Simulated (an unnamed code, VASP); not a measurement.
One calculation of Ta4H2S8N, two programs

```
Ta S N H
1.0
     6.68000    0.00000    0.00000
    -3.34000    5.78505    0.00000
     0.00000    0.00000   15.15000
Ta S N H
4 8 1 2
Direct
  0.04296 0.98586 0.16969
  0.05826 0.50261 0.15718
  0.55016 0.00013 0.15818
  0.54463 0.50228 0.15728
  0.39849 0.17686 0.26116
  0.37309 0.16071 0.06002
  0.38493 0.66941 0.26323
  0.38487 0.66908 0.05282
  0.87868 0.17752 0.26102
  0.88795 0.16082 0.06003
  0.83768 0.57503 0.27065
  0.88554 0.67077 0.06065
  0.97668 0.85451 0.31305
  0.11807 0.88550 0.35005
  0.86472 0.88441 0.34955
```

Alike in both runs: functional PBE; dispersion D3(BJ); k mesh 3 × 3 × 1; occupations fermi-dirac, width 0.15 eV; no spin polarisation.

The unnamed code relaxed the structure, and its values are those at the end. VASP's run is a single point on that final structure, the one shown.

|  | VASP | unnamed code |
| --- | --- | --- |
| version | VASP 6.6.1 | unnamed code |
| potentials or method | VASP PAW PBE potentials, release 64 (Ta_pv, S, N, H) | scalar-relativistic, plane waves, PAW |
| plane-wave cutoff (eV) | 520 | 420 |
| valence electrons in the cell | 99 | 107 |

The unnamed code gave:

* rms of the force components (eV/Å): 0.011
* dispersion energy (meV/atom): -251.5

Q: What did VASP give for the same quantities?

A: rms of the force components (eV/Å): 0.029; dispersion energy (meV/atom): -251.5.

The two sets of potentials don't hold the same shells in valence.

Caveats: the k mesh is coarse (spacing up to 0.36 Å⁻¹), so the values aren't converged. Spin-orbit coupling is left out, which matters for the levels of Ta.

Cost of the runs:

|  | unnamed code | VASP |
| --- | --- | --- |
| wall time | 139 s | not given |
| run on | 2 threads | 1 core |
| processor | not recorded | Intel Xeon Platinum 8559C (Emerald Rapids) |
| launch command | `dft run input.yaml --threads 2 --pin off --max-ram 5120MiB --backend cpu --events-out ev --progress --plain --runs-dir out` | `mpirun -np 1 vasp_std > vasp.out` |

Each time is that of a single run on a shared host, so it is rough. The unnamed code's time covers its whole relaxation, of 19 steps. The unnamed code was a development build.
